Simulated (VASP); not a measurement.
OSZICAR of a VASP run on VN (rock salt):

File OSZICAR:
```
       N       E                     dE             d eps       ncg     rms          rms(c)
DAV:   1     0.158424104163E+03    0.15842E+03   -0.10961E+04  6344   0.175E+03
DAV:   2    -0.173827214854E+02   -0.17581E+03   -0.17048E+03  6737   0.452E+02
DAV:   3    -0.255784677422E+02   -0.81957E+01   -0.80440E+01  6911   0.101E+02
DAV:   4    -0.256980836397E+02   -0.11962E+00   -0.11936E+00  7119   0.117E+01
DAV:   5    -0.256996787081E+02   -0.15951E-02   -0.15941E-02  7084   0.119E+00    0.332E+01
DAV:   6    -0.215298308106E+02    0.41698E+01   -0.30826E+01  8319   0.744E+01    0.930E+00
DAV:   7    -0.206679008779E+02    0.86193E+00   -0.73475E+00  7534   0.356E+01    0.106E+01
DAV:   8    -0.205806526534E+02    0.87248E-01   -0.97533E-01  6731   0.154E+01    0.249E+00
DAV:   9    -0.205297180362E+02    0.50935E-01   -0.13585E-01  7036   0.586E+00    0.375E-01
DAV:  10    -0.205292929745E+02    0.42506E-03   -0.87575E-03  6669   0.114E+00    0.310E-01
DAV:  11    -0.205290616686E+02    0.23131E-03   -0.69468E-04  6554   0.361E-01    0.464E-02
DAV:  12    -0.205290679223E+02   -0.62536E-05   -0.67234E-05  6504   0.738E-02    0.615E-02
DAV:  13    -0.205290597443E+02    0.81780E-05   -0.32938E-05  6474   0.634E-02    0.408E-03
DAV:  14    -0.205290597185E+02    0.25743E-07   -0.76763E-07  7094   0.983E-03
   1 F= -.20529060E+02 E0= -.20528854E+02  d E =-.616132E-03
```

Which electronic solver shows in the log?

It is blocked Davidson (ALGO = Normal, or the opening steps of other solvers). The INCAR had ALGO = Normal.

How was spin treated?

Without spin polarisation: there is no mag entry.

Can the final energy be trusted as converged?

Self-consistency was reached. It stopped with EDIFF = 1E-7, NELM = 100 (PBEsol GGA, plane waves, VASP's PBE PAW potentials (set 64)).

The compound is VN in the rock salt structure, which distorts at low temperature. This cell was strained or had an atom moved on purpose. The run is not spin-polarised, so no magnetic state was tried. VASP warned that the highest band is occupied, so more bands are needed.
